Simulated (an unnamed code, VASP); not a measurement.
# SnO2 in two plane-wave programs, part 2 of 3

Wanted: the spread between two codes on one cell, functional and k mesh. The cell is taken from a series of runs on this material, whose earlier steps may have relaxed, scaled, displaced or heated it; both programs get it as it stands.

VASP 6.6.1 and the unnamed code.

So far: The structure; the unnamed code: zone-centre phonons, PBE, pair 1; VASP: zone-centre phonons, PBE, pair 1.

**3. VASP: zone-centre phonons, PBE, pair 1 (continued)**

Level of this step: PBE; plane waves and PAW (Sn_d, O) (VASP).

Numbers of over 12 decimals in the logs are rounded to 6 here.

From OUTCAR (step 3):

```text
ion  position               nearest neighbor table
   1  0.332  0.665  0.348-   3 2.18   2 2.18   3 2.20   3 2.20   2 2.20   2 2.20
   2  0.667  0.334  0.391-   1 2.18   1 2.20   1 2.20
   3  0.667  0.334  0.306-   1 2.18   1 2.20   1 2.20

  LATTYP: Found a base centered orthorhombic cell.
 ALAT       =     3.1944688019
 B/A-ratio  =     1.6816027258
 C/A-ratio  =     8.9842793215

 Subroutine GETGRP returns: Found  4 space group operations
 (whereof  2 operations were pure point group operations)

The static configuration has the point symmetry C_1h.
 The point group associated with its full space group is C_2v.

 Found     43 irreducible k-points:

   k-points           NKPTS =     43   k-points in BZ     NKDIM =     43   number of bands    NBANDS=     19

   dimension x,y,z NGX =    28 NGY =   28 NGZ =  240
   dimension x,y,z NGXF=    56 NGYF=   56 NGZF=  480

   ENCUT  =  600.0 eV  44.10 Ry    6.64 a.u.   6.38  6.24 57.32*2*pi/ulx,y,z

   NELECT =      26.0000    total number of electrons

 k-points in reciprocal lattice and weights: Automatic mesh
   0.00000000  0.00000000  0.00000000       0.007
   0.08333333  0.00000000  0.00000000       0.028
   0.16666667  0.00000000  0.00000000       0.028
   0.25000000  0.00000000  0.00000000       0.028
   0.33333333  0.00000000  0.00000000       0.028
   0.41666667  0.00000000  0.00000000       0.028
   0.50000000  0.00000000  0.00000000       0.014
   0.00000000  0.08333333  0.00000000       0.014
   0.08333333  0.08333333  0.00000000       0.028
[...]
0.16666667  0.41666667  0.00000000       0.014
   0.00000000  0.50000000  0.00000000       0.007

 average (electrostatic) potential at core
       1-112.4659       2 -80.3032       3 -80.3032

  Total       -2.1332776     -0.6044537      0.0786769     -0.0000000      0.0000000      0.0000000
  in kB      -13.8798686     -3.9327923      0.5119001     -0.0000000      0.0000000      0.0000000
  external PRESSURE =      -5.7669203 kB  Pullay stress =       0.0000000 kB

  energy-cutoff  :      600.00
  volume of cell :      246.25
      direct lattice vectors                 reciprocal lattice vectors
     3.194468802  0.000000000  0.000000000     0.313041091  0.186156389  0.000000000
    -1.597234401  2.685913722  0.000000000     0.000000000  0.372312778  0.000000000
     0.000000000  0.000000000 28.700000000     0.000000000  0.000000000  0.034843206

 POSITION                                       TOTAL-FORCE (eV/Angst)
 -----------------------------------------------------------------------------------
      0.00000      1.78510     10.00000        -0.000000     -0.010030      0.000000
      1.59723      0.89806     11.22674         0.000000      0.005015      0.064013
      1.59723      0.89806      8.77326         0.000000      0.005015     -0.064013
 -----------------------------------------------------------------------------------
    total drift:                                0.000000      0.000869     -0.000069

 Eigenvectors and eigenvalues of the dynamical matrix
 ----------------------------------------------------

   1 f  =   18.476159 THz   116.089129 2PiTHz  616.298315 cm-1    76.411218 meV
             X         Y         Z           dx          dy          dz
      0.000000  1.785102 10.000000     0.000000    0.010741    0.000000
      1.597234  0.898058 11.226739    -0.000000   -0.014333   -0.706921
      1.597234  0.898058  8.773261    -0.000000   -0.014333    0.706921

   2 f  =   14.708677 THz    92.417341 2PiTHz  490.628640 cm-1    60.830171 meV
             X         Y         Z           dx          dy          dz
      0.000000  1.785102 10.000000    -0.000000   -0.000000    0.460498
      1.597234  0.898058 11.226739    -0.000000   -0.018639   -0.627394
      1.597234  0.898058  8.773261     0.000000    0.018639   -0.627394

   3 f  =    9.518896 THz    59.808988 2PiTHz  317.516195 cm-1    39.366973 meV
             X         Y         Z           dx          dy          dz
      0.000000  1.785102 10.000000    -0.000000   -0.460376   -0.000000
      1.597234  0.898058 11.226739     0.000000    0.627506   -0.016221
      1.597234  0.898058  8.773261     0.000000    0.627506    0.016221

   4 f  =    9.086786 THz    57.093963 2PiTHz  303.102569 cm-1    37.579912 meV
             X         Y         Z           dx          dy          dz
      0.000000  1.785102 10.000000     0.459779   -0.000000   -0.000000
      1.597234  0.898058 11.226739    -0.627934    0.000000   -0.000000
      1.597234  0.898058  8.773261    -0.627934    0.000000    0.000000

   5 f  =    0.008993 THz     0.056502 2PiTHz    0.299958 cm-1     0.037190 meV
             X         Y         Z           dx          dy          dz
      0.000000  1.785102 10.000000     0.000000    0.000000    0.887533
      1.597234  0.898058 11.226739     0.000000   -0.002336    0.325787
      1.597234  0.898058  8.773261     0.000000    0.002336    0.325787

   6 f/i=    0.004750 THz     0.029848 2PiTHz    0.158458 cm-1     0.019646 meV
             X         Y         Z           dx          dy          dz
      0.000000  1.785102 10.000000    -0.000000    0.887659   -0.000000
      1.597234  0.898058 11.226739    -0.000000    0.325624    0.000141
      1.597234  0.898058  8.773261    -0.000000    0.325624   -0.000141

   7 f/i=    0.010357 THz     0.065076 2PiTHz    0.345478 cm-1     0.042834 meV
             X         Y         Z           dx          dy          dz
      0.000000  1.785102 10.000000     0.888033    0.000000   -0.000000
      1.597234  0.898058 11.226739     0.325113    0.000000   -0.000000
      1.597234  0.898058  8.773261     0.325113    0.000000   -0.000000

   8 f/i=    2.805643 THz    17.628374 2PiTHz   93.586170 cm-1    11.603201 meV
             X         Y         Z           dx          dy          dz
      0.000000  1.785102 10.000000     0.000000    0.000000    0.015076
      1.597234  0.898058 11.226739    -0.000000    0.706857   -0.015467
      1.597234  0.898058  8.773261     0.000000   -0.706857   -0.015467

   9 f/i=    4.341735 THz    27.279925 2PiTHz  144.824685 cm-1    17.955964 meV
             X         Y         Z           dx          dy          dz
      0.000000  1.785102 10.000000     0.000000   -0.000000   -0.000000
      1.597234  0.898058 11.226739    -0.707107   -0.000000    0.000000
      1.597234  0.898058  8.773261     0.707107    0.000000    0.000000

 ELASTIC MODULI CONTR FROM IONIC RELAXATION (kBar)
 Direction    XX          YY          ZZ          XY          YZ          ZX
 --------------------------------------------------------------------------------
 XX          -4.1035     -0.1575    -34.8964     -0.0000      0.0000     -0.0000
 YY          -0.1575    -14.3706    -46.0138     -0.0000      0.0000     -0.0000
 ZZ         -34.8964    -46.0138   -435.7020     -0.0000      0.0000     -0.0000
 XY          -0.0000     -0.0000     -0.0000     -1.8403     -0.0000     -0.0000
 YZ           0.0000      0.0000      0.0000     -0.0000     -0.1886     -0.0000
 ZX          -0.0000     -0.0000     -0.0000     -0.0000     -0.0000      0.0000
 --------------------------------------------------------------------------------
```

**4. Differences**

Known differences besides the potentials themselves: fixed occupations in the unnamed code, narrow Gaussian smearing in VASP; the unnamed code cuts the interaction across the vacuum, VASP repeats the sheet without a dipole correction; the cutoff is 420 eV in the unnamed code and 600 eV in VASP. Total energies have different zeros and are not compared.

Both answers:

| quantity | unnamed code | VASP | difference |
| --- | --- | --- | --- |
| optical mode 1 (imaginary, printed as negative) (cm⁻¹) | -155.1 | -144.8 | -10.3 |
| optical mode 2 (imaginary, printed as negative) (cm⁻¹) | -107.4 | -93.6 | -13.8 |
| optical mode 3 (cm⁻¹) | 297.6 | 303.1 | -1.81 % |
| optical mode 4 (cm⁻¹) | 312.6 | 317.5 | -1.56 % |
| optical mode 5 (cm⁻¹) | 491.9 | 490.6 | +0.25 % |
| optical mode 6 (cm⁻¹) | 615.7 | 616.3 | -0.09 % |

Modes are paired by rising frequency, not by their patterns, so a pair may set unlike modes beside each other; they are those without the splitting of longitudinal modes. Where the cell holds vacuum, a pressure given here is an average over it and none of the material.

**5. VASP: zone-centre phonons, PBE, pair 2**

Second derivatives magnify differences that forces hide, and they need a tight electronic threshold.

INCAR reads:

```
SYSTEM = SnO2
PREC = Accurate
ENCUT = 600
EDIFF = 1E-08
NELM = 120
ISMEAR = 0
SIGMA = 0.01
LREAL = .FALSE.
ALGO = Normal
GGA = PE
NBANDS = 19
LORBIT = 11
LWAVE = .FALSE.
LCHARG = .FALSE.
ISIF = 2
IBRION = 8
LASPH = .TRUE.
GGA_COMPAT = .FALSE.
EFERMI = MIDGAP
NELMDL = -8
KPAR = 2
```

POSCAR reads:

```
SnO2
1.0
    3.1014260212      0.0000000000      0.0000000000
   -1.5507130106      2.7664911340      0.0000000000
    0.0000000000      0.0000000000     28.7000000000
Sn O
1 2
Direct
    0.3341648110      0.6683296219      0.3484320557
    0.6662509278      0.3325018556      0.3911763627
    0.6662509278      0.3325018556      0.3056877488
```

KPOINTS reads:

```
Automatic mesh
0
Gamma
12 12 1
0 0 0
```

Potentials, in the order of the species: Sn_d and O (PBE family, release 64).

On the command line:

```
mpirun -np 2 vasp_std
```

The log of the run:

```text
[... set-up lines as in an earlier step ...]
 entering main loop
       N       E                     dE             d eps       ncg     rms          rms(c)
DAV:   1     0.250091609029E+03    0.25009E+03   -0.12296E+04  1818   0.124E+03
DAV:   2     0.187016957651E+02   -0.23139E+03   -0.22288E+03  2271   0.282E+02
DAV:   3    -0.184859968132E+02   -0.37188E+02   -0.36695E+02  1948   0.135E+02
DAV:   4    -0.196948119763E+02   -0.12088E+01   -0.12079E+01  2324   0.296E+01
[...]
DAV:  26    -0.167036369539E+02   -0.34614E-07   -0.25383E-10  1743   0.189E-04    0.119E-05
DAV:  27    -0.167036369821E+02   -0.28213E-07    0.73867E-12  1609   0.850E-05    0.513E-06
DAV:  28    -0.167036369907E+02   -0.86061E-08    0.83676E-11  1593   0.670E-05
   1 F= -.16703637E+02 E0= -.16703637E+02  d E =0.000000E+00
 Linear response reoptimize wavefunctions to high precision
DAV:   1    -0.167036369945E+02   -0.37808E-08    0.13032E-10  1567   0.389E-05
DAV:   2    -0.167036369945E+02   -0.18190E-11    0.13869E-10  1420   0.163E-05
 Linear response DOF=           6
 Linear response progress:
[...]
RMM:  12    -0.357909309476E+00   -0.13589E-06   -0.11360E-09  3385   0.102E-04    0.487E-06
RMM:  13    -0.357909256893E+00    0.52583E-07    0.97966E-09  3372   0.448E-05    0.132E-06
RMM:  14    -0.357909252363E+00    0.45297E-08   -0.48647E-09  3280   0.245E-05    0.841E-07
 first order change of Fermi-energy  -0.45846E-01
 force on displaced ion       2 direction 2 :   0.000  -1.516   0.344
 Linear response progress:
  Degree of freedom:   6/  6
       N       E                     dE             d eps       ncg     rms          rms(c)
RMM:   1    -0.410182728605E+00   -0.41018E+00    0.22617E-01  3289   0.398E+00
RMM:   2    -0.399348003430E+00    0.10835E-01   -0.13055E-02  2894   0.819E-01    0.206E-01
RMM:   3    -0.399757208546E+00   -0.40921E-03   -0.23169E-03  2998   0.326E-01    0.858E-02
RMM:   4    -0.400130118377E+00   -0.37291E-03   -0.25365E-04  2996   0.126E-01    0.735E-02
[...]
RMM:  18    -0.400487810683E+00    0.52790E-07    0.14332E-08  3266   0.586E-05    0.270E-06
RMM:  19    -0.400487786747E+00    0.23936E-07   -0.32493E-08  3336   0.376E-05    0.806E-07
RMM:  20    -0.400487782848E+00    0.38992E-08   -0.67506E-09  3347   0.203E-05    0.534E-07
 first order change of Fermi-energy  -0.86094E+00
 force on displaced ion       2 direction 3 :   0.000   0.339 -16.746
 Linear response finished
```

Parts of OUTCAR (step 5):

```text
  Total       -0.5544969     -2.1787082      0.0783811      0.0000000      0.0000000      0.0000000
  in kB       -3.6077558    -14.1754565      0.5099754      0.0000000      0.0000000      0.0000000
  external PRESSURE =      -5.7577456 kB  Pullay stress =       0.0000000 kB

 POSITION                                       TOTAL-FORCE (eV/Angst)
 -----------------------------------------------------------------------------------
      0.00000      1.84893     10.00000        -0.000000      0.010828      0.000000
      1.55071      0.91986     11.22676         0.000000     -0.005414      0.063930
      1.55071      0.91986      8.77324         0.000000     -0.005414     -0.063930
 -----------------------------------------------------------------------------------
    total drift:                                0.000001      0.000010     -0.000075

[... 1 part as in an earlier step ...]

[... 1 further part left out ...]
```

**6. The unnamed code: zone-centre phonons, PBE, pair 2**

The same cell, functional and mesh now go to the unnamed code, which takes its cutoff from its data sets.

The cell is taken from a series of runs on this material, whose earlier steps may have relaxed, scaled, displaced or heated it; both programs get it as it stands.

input.yaml reads:

```yaml
crystal:
  lattice:
    - [3.1014260212, 0.0, 0.0]
    - [-1.5507130106, 2.766491134, 0.0]
    - [0.0, 0.0, 28.7]
  atoms:
    - { symbol: Sn, position: [0.334164811, 0.6683296219, 0.3484320557] }
    - { symbol: O, position: [0.6662509278, 0.3325018556, 0.3911763627] }
    - { symbol: O, position: [0.6662509278, 0.3325018556, 0.3056877488] }
  periodic: [true, true, false]
kpoints:
  mp_grid: { grid: [12, 12, 1] }
hamiltonian:
  xc: pbe
  pseudopotentials: { kind: paw, paw: { folder: soft_1 } }
scf:
  occupations: { method: fixed }
output:
  eigenvalues: true
phonons:
  method: dfpt
```

On the command line:

```
dft run input.yaml --threads 4 --pin off --max-ram 16384MiB --backend cpu --events-out ev --progress --plain --runs-dir out
```

The log of the run:

```text
[...]
Crystal: 3 atoms, lattice volume = 246.248 Å³
Basis set: ecut = 420 eV, 4807 PW (Γ), exchange–correlation on 48×48×384 points (8 copies of the dense FFT grid, shifted against one another)
Bands: 17, of which v1, the nominal top of the filled ones, is band 13 counted from 1 (12 counted from 0)
Symmetry: 4 space group operations
[...]
k-point 2: bands = [... 9 lower, -10.1298, -10.0584, -9.2112, -8.8261, -6.7303, -1.8452, -0.4605, 0.2058]
  k-point 42: bands = [... 9 lower, -11.5486, -11.3802, -9.9253, -8.4028, -4.5199, -3.3086, 0.7351, 1.0935]
[...]
ASR residual: 1.176e-4 → 0.000e0 eV/Å²; symmetrization residual: 1.303e-5 eV/Å²
[...]
ASR residual per site (eV/Å²): 1.18e-4 5.58e-5 5.70e-5
  Γ frequencies (cm⁻¹): -155.48 -106.71 0.00 0.00 0.00 297.53 312.70 491.85 615.72
[...]
[key lines of the parts left out:]
SCF converged after 10 iterations
Free energy (F): -7157.118437 eV
Fermi energy:    -8.345850 eV
```

The job ended after 48 s (4 threads of Arm Neoverse V1, shared host; peak memory 0.97 GiB).

**7. Comparison**

Both answers:

| quantity | unnamed code | VASP | difference |
| --- | --- | --- | --- |
| optical mode 1 (imaginary, printed as negative) (cm⁻¹) | -155.5 | -145.1 | -10.4 |
| optical mode 2 (imaginary, printed as negative) (cm⁻¹) | -106.7 | -92.5 | -14.2 |
| optical mode 3 (cm⁻¹) | 297.5 | 302.9 | -1.79 % |
| optical mode 4 (cm⁻¹) | 312.7 | 317.9 | -1.63 % |
| optical mode 5 (cm⁻¹) | 491.9 | 490.7 | +0.24 % |
| optical mode 6 (cm⁻¹) | 615.7 | 616.3 | -0.10 % |

Modes are paired by rising frequency, not by their patterns, so a pair may set unlike modes beside each other; they are those without the splitting of longitudinal modes. Where the cell holds vacuum, a pressure given here is an average over it and none of the material.

[end of part 2 of 3]

[Lines on the potential files, build, host, timing and source positions are cut from VASP's logs without a mark.]

[Logs are printed without paths, hosts, clocks, repeated set-up lines and the standing remarks that a program may print on its own settings, such as how far it seeks lower states.]

[Hosts, paths, dates, database ids (printed as entryN), source tags and the programs' standing remarks are cut or masked in the printed files.]

[VASP runs that did not converge can be left out without a line of their own.]
